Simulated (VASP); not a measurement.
Consider the following.

```yaml
crystal:
  lattice:
    - [5.27373, 0.00000, 0.00000]
    - [0.00000, 5.27373, 0.00000]
    - [0.00000, 0.00000, 5.27373]
  atoms:
    - { symbol: K, position: [0.50000, 0.00000, 0.00000] }
    - { symbol: K, position: [0.00000, 0.50000, 0.00000] }
    - { symbol: K, position: [0.00000, 0.00000, 0.50000] }
    - { symbol: I, position: [0.50000, 0.50000, 0.50000] }
    - { symbol: O, position: [0.00000, 0.00000, 0.00000] }
```

The numbers are results of PBEsol GGA, VASP's PBE PAW potentials (set 64) (plane waves; VASP), not measurements. Settings: 520 eV cut-off, Gaussian smearing of 0.050 eV, potentials K_sv I O.

Unless said otherwise, spin-orbit coupling is left out, though it shifts the bands of the heavy elements here.

Give the energies of bands 15 to 23 at the high-symmetry points, in eV from the valence-band maximum.

```tsv
band	Γ	X	M	R
15	-3.33	-4.02	-3.84	-3.61
16	-3.33	-3.41	-3.84	-3.61
17	-3.33	-3.41	-3.47	-3.61
18	0.00	-0.78	-0.76	-0.99
19	0.00	-0.13	-0.76	-0.99
20	0.00	-0.13	-0.20	-0.99
21	1.08	2.44	3.22	3.26
22	2.12	2.97	3.49	3.26
23	2.12	4.13	4.67	3.26
```

The gap is direct, 1.08 eV, from the valence maximum at Γ to the conduction minimum at Γ.

The structure comes from a computed database's K3IO entry (Pm-3m); how it stands against other phases isn't given here. It was relaxed first.
